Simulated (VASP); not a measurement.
Calculation: PBE GGA, VASP's PBE PAW potentials (set 64) (plane waves; VASP).

VASP ran on this input.

**POSCAR**
```
CsCl
1
    4.2090081650     0.0000000000    -0.0000000000
   -0.0000000000     4.2090081650     0.0000000000
    0.0000000000    -0.0000000000     4.2090081650
Cs Cl
1 1
Direct
  0.0000000000   0.0000000000  -0.0059396416
  0.5000000000   0.5000000000   0.5000000000
```

File KPOINTS:
```
kpoints
0
G
 6 6 6
0 0 0
```

INCAR:
```
! general
SYSTEM  = CsCl
PREC    = Accurate
ENCUT   = 480
LREAL   = .FALSE.
LASPH   = .TRUE.

! electronic loop
EDIFF   = 1E-7
NELM    = 100
ALGO    = Normal
LMAXMIX = 4

! smearing
ISMEAR  = 0
SIGMA   = 0.05

! functional
GGA     = PE

! ions
ISIF    = 2

! output
LWAVE   = .FALSE.
LCHARG  = .FALSE.
```

POTCAR, in this order: Cs_sv Cl (PBE.64 set). Program: vasp_std.

Output

### OUTCAR
```
 ion  position               nearest neighbor table
   1  0.000  0.000  0.994-
   2  0.500  0.500  0.500-
  LATTYP: Found a simple cubic cell.
 ALAT       =     4.2090081650
 Subroutine PRICEL returns:
 Original cell was already a primitive cell.
 Subroutine GETGRP returns: Found  8 space group operations
The static configuration has the point symmetry C_4v.
The dynamic configuration has the point symmetry C_4v.
 Subroutine INISYM returns: Found  8 space group operations
 Subroutine IBZKPT returns following result:
 Found     40 irreducible k-points:

 Following reciprocal coordinates:
            Coordinates               Weight
  0.000000  0.000000  0.000000      1.000000
  0.166667  0.000000  0.000000      4.000000
  0.000000  0.000000  0.166667      2.000000
  0.333333  0.000000  0.000000      4.000000
  0.000000  0.000000  0.333333      2.000000
  0.500000  0.000000  0.000000      2.000000
  0.000000  0.000000  0.500000      1.000000
  0.166667  0.166667  0.000000      4.000000
  0.000000  0.166667  0.166667      8.000000
  0.333333  0.166667  0.000000      8.000000
  0.000000  0.333333  0.166667      8.000000
  0.166667  0.000000  0.333333      8.000000
  0.500000  0.166667  0.000000      4.000000
  0.000000  0.500000  0.166667      4.000000
  0.166667  0.000000  0.500000      4.000000
  0.333333  0.333333  0.000000      4.000000
  0.000000  0.333333  0.333333      8.000000
  0.500000  0.333333  0.000000      4.000000
  0.000000  0.500000  0.333333      4.000000
  0.333333  0.000000  0.500000      4.000000
  0.500000  0.500000  0.000000      1.000000
  0.000000  0.500000  0.500000      2.000000
  0.166667  0.166667  0.166667      8.000000
  0.333333  0.166667  0.166667     16.000000
  0.166667  0.166667  0.333333      8.000000
  0.500000  0.166667  0.166667      8.000000
  0.166667  0.166667  0.500000      4.000000
  0.333333  0.333333  0.166667      8.000000
  0.166667  0.333333  0.333333     16.000000
  0.500000  0.333333  0.166667      8.000000
  0.166667  0.500000  0.333333      8.000000
  0.333333  0.166667  0.500000      8.000000
  0.500000  0.500000  0.166667      2.000000
  0.166667  0.500000  0.500000      4.000000
  0.333333  0.333333  0.333333      8.000000
  0.500000  0.333333  0.333333      8.000000
  0.333333  0.333333  0.500000      4.000000
  0.500000  0.500000  0.333333      2.000000
  0.333333  0.500000  0.500000      4.000000
  0.500000  0.500000  0.500000      1.000000
   k-points           NKPTS =     40   k-points in BZ     NKDIM =     40   number of bands    NBANDS=     12
   number of dos      NEDOS =    301   number of ions     NIONS =      2
   total plane-waves  NPLWV =  27000
   dimension x,y,z NGX =    30 NGY =   30 NGZ =   30
   dimension x,y,z NGXF=    60 NGYF=   60 NGZF=   60
   ions per type =               1   1
   PREC   = accura    normal or accurate (medium, high low for compatibility)
   ISTART =      0    job   : 0-new  1-cont  2-samecut
   ICHARG =      2    charge: 1-file 2-atom 10-const
   ISPIN  =      1    spin polarized calculation?
   LNONCOLLINEAR =      F non collinear calculations
   LSORBIT =      F    spin-orbit coupling
   INIWAV =      1    electr: 0-lowe 1-rand  2-diag
   ENCUT  =  480.0 eV  35.28 Ry    5.94 a.u.   7.52  7.52  7.52*2*pi/ulx,y,z
   NELM   =    100;   NELMIN=  2; NELMDL= -5     # of ELM steps
   EDIFF  = 0.1E-06   stopping-criterion for ELM
   LREAL  =      F    real-space projection
   NLSPLINE    = F    spline interpolate recip. space projectors
   LMAXMIX     =    4 max onsite mixed and CHGCAR
...
```

OSZICAR:
```
       N       E                     dE             d eps       ncg     rms          rms(c)
DAV:   1     0.970458389479E+02    0.97046E+02   -0.64837E+03   960   0.106E+03
DAV:   2    -0.549787812100E-01   -0.97101E+02   -0.91202E+02  1532   0.183E+02
DAV:   3    -0.690442924833E+01   -0.68495E+01   -0.68257E+01  1224   0.556E+01
DAV:   4    -0.697757081909E+01   -0.73142E-01   -0.73117E-01  1116   0.706E+00
DAV:   5    -0.697861934024E+01   -0.10485E-02   -0.10484E-02  1224   0.844E-01    0.232E+00
DAV:   6    -0.658829471547E+01    0.39032E+00   -0.66377E-01  1096   0.453E+00    0.179E+00
DAV:   7    -0.653995124653E+01    0.48343E-01   -0.19924E-01  1328   0.248E+00    0.106E+00
DAV:   8    -0.654036683578E+01   -0.41559E-03   -0.16199E-02  1136   0.974E-01    0.145E-01
DAV:   9    -0.654091134776E+01   -0.54451E-03   -0.41236E-03  1280   0.406E-01    0.123E-01
DAV:  10    -0.654101677713E+01   -0.10543E-03   -0.39562E-04  1120   0.154E-01    0.161E-02
DAV:  11    -0.654103206408E+01   -0.15287E-04   -0.32076E-05  1272   0.416E-02    0.636E-03
DAV:  12    -0.654103187036E+01    0.19372E-06   -0.96339E-06  1152   0.199E-02    0.254E-03
DAV:  13    -0.654103174696E+01    0.12340E-06   -0.37197E-07  1212   0.461E-03    0.115E-03
DAV:  14    -0.654103181100E+01   -0.64044E-07   -0.22793E-07   980   0.277E-03
   1 F= -.65410318E+01 E0= -.65410318E+01  d E =-.115530E-14
```

### OUTCAR
```
------------------------ aborting loop because EDIFF is reached ----------------------------------------
  FORCE on cell =-STRESS in cart. coord.  units (eV):
  Direction    XX          YY          ZZ          XY          YZ          ZX
  --------------------------------------------------------------------------------------
  Total       -0.0108797     -0.0108797     -0.0116299      0.0000000      0.0000000     -0.0000000
  in kB       -0.2337702     -0.2337702     -0.2498895      0.0000000      0.0000000     -0.0000000
  external PRESSURE =      -0.2391433 kB  Pullay stress =       0.0000000 kB
  volume of cell :       74.57
      direct lattice vectors                 reciprocal lattice vectors
     4.209008165  0.000000000  0.000000000     0.237585664  0.000000000  0.000000000
     0.000000000  4.209008165  0.000000000     0.000000000  0.237585664  0.000000000
     0.000000000  0.000000000  4.209008165     0.000000000  0.000000000  0.237585664
 POSITION                                       TOTAL-FORCE (eV/Angst)
 -----------------------------------------------------------------------------------
      0.00000      0.00000      4.18401         0.000000     -0.000000      0.014304
      2.10450      2.10450      2.10450        -0.000000      0.000000     -0.014304
 -----------------------------------------------------------------------------------
    total drift:                                0.000000      0.000000      0.000085
  FREE ENERGIE OF THE ION-ELECTRON SYSTEM (eV)
  ---------------------------------------------------
  free  energy   TOTEN  =        -6.5410318110 eV

  energy  without entropy=       -6.5410318110  energy(sigma->0) =       -6.54103181
```
(Selected blocks of OUTCAR.)

The compound is CsCl in the CsCl type structure. This cell was strained or had an atom moved on purpose.
